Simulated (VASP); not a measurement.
Output of a VASP run:

OSZICAR:
```
       N       E                     dE             d eps       ncg     rms          rms(c)
DAV:   1     0.216290774324E+03    0.21629E+03   -0.14604E+04   768   0.183E+03
DAV:   2    -0.105419843090E+02   -0.22683E+03   -0.22370E+03  1000   0.353E+02
DAV:   3    -0.233014229880E+02   -0.12759E+02   -0.12564E+02  1336   0.790E+01
DAV:   4    -0.236798409493E+02   -0.37842E+00   -0.37831E+00  1080   0.111E+01
DAV:   5    -0.236880612628E+02   -0.82203E-02   -0.82201E-02  1264   0.145E+00    0.147E+01
DAV:   6    -0.214061904659E+02    0.22819E+01   -0.10156E+01   944   0.170E+01    0.770E+00
DAV:   7    -0.213561811896E+02    0.50009E-01   -0.62188E-01  1136   0.490E+00    0.362E+00
DAV:   8    -0.213568321581E+02   -0.65097E-03   -0.97655E-02  1056   0.212E+00    0.710E-01
DAV:   9    -0.213584298524E+02   -0.15977E-02   -0.11075E-02  1064   0.766E-01    0.464E-01
DAV:  10    -0.213587777685E+02   -0.34792E-03   -0.16504E-03  1104   0.313E-01    0.156E-01
DAV:  11    -0.213587705872E+02    0.71813E-05   -0.20127E-04   984   0.835E-02    0.530E-02
DAV:  12    -0.213587995618E+02   -0.28975E-04   -0.76493E-05  1040   0.585E-02    0.283E-02
DAV:  13    -0.213587996259E+02   -0.64050E-07   -0.34980E-06   888   0.117E-02
   1 F= -.21358800E+02 E0= -.21358800E+02  d E =-.398347E-12
```

### OUTCAR
```
------------------------ aborting loop because EDIFF is reached ----------------------------------------
  FORCE on cell =-STRESS in cart. coord.  units (eV):
  Direction    XX          YY          ZZ          XY          YZ          ZX
  --------------------------------------------------------------------------------------
  Total       -1.7737057     -1.7737057     -1.2960827     -0.0000000     -0.0000000      0.0000000
  in kB      -39.6621133    -39.6621124    -28.9819095     -0.0000000     -0.0000000      0.0000000
  external PRESSURE =     -36.1020450 kB  Pullay stress =       0.0000000 kB
  volume of cell :       71.65
      direct lattice vectors                 reciprocal lattice vectors
     1.866600000 -3.233046000  0.000000000     0.267866710 -0.154652919  0.000000000
     1.866600000  3.233046000  0.000000000     0.267866710  0.154652919  0.000000000
     0.000000000  0.000000000  5.936400000     0.000000000  0.000000000  0.168452261
 POSITION                                       TOTAL-FORCE (eV/Angst)
 -----------------------------------------------------------------------------------
      0.00000      0.00000      0.00000         0.000000     -0.000000      0.000000
      1.86660      1.07768      1.48410        -0.000000     -0.000000     -0.672117
      1.86660     -1.07768      4.45230         0.000000      0.000000      0.672117
 -----------------------------------------------------------------------------------
    total drift:                               -0.000000     -0.000000      0.000000
  FREE ENERGIE OF THE ION-ELECTRON SYSTEM (eV)
  ---------------------------------------------------
  free  energy   TOTEN  =       -21.3587996259 eV

  energy  without entropy=      -21.3587996259  energy(sigma->0) =      -21.35879963
```
(Selected blocks of OUTCAR.)

### POSCAR
```
ZrS2
1
    1.8666000000    -3.2330460000     0.0000000000
    1.8666000000     3.2330460000     0.0000000000
    0.0000000000     0.0000000000     5.9364000000
Zr S
1 2
Direct
  0.0000000000   0.0000000000   0.0000000000
  0.3333330000   0.6666670000   0.2500000000
  0.6666670000   0.3333330000   0.7500000000
```

Write an INCAR and KPOINTS that could have produced this output.

This is not unique; one that fits is the input of the run itself, PBE GGA, plane waves, VASP's PBE PAW potentials (set 64).

### INCAR
```
EDIFF  =  1E-6
LMAXMIX  =  4   # l cut-off of mixed one-centre charges
NELM  =  100   # most electronic steps
ISIF  =  2
PREC  =  Accurate
GGA  =  PE   # PBE
ALGO  =  Normal   # blocked Davidson
LASPH  =  T
ISMEAR  =  0   # Gaussian
SYSTEM  =  ZrS2
LCHARG  =  F
SIGMA  =  0.05
LREAL  =  F   # projection in real space or not
ENCUT  =  750   # plane-wave cut-off (eV)
LWAVE  =  F
```

### KPOINTS
```
Automatic mesh
0
Gamma
6 6 4
0 0 0
```

POTCAR, in this order: Zr_sv S (PBE.64 set). Program: vasp_std.

The compound is ZrS2 in the 1T layered structure. The cell was not relaxed at this level. The run is one of a series of settings (ENCUT = 750 against the base run), some of them coarse on purpose.
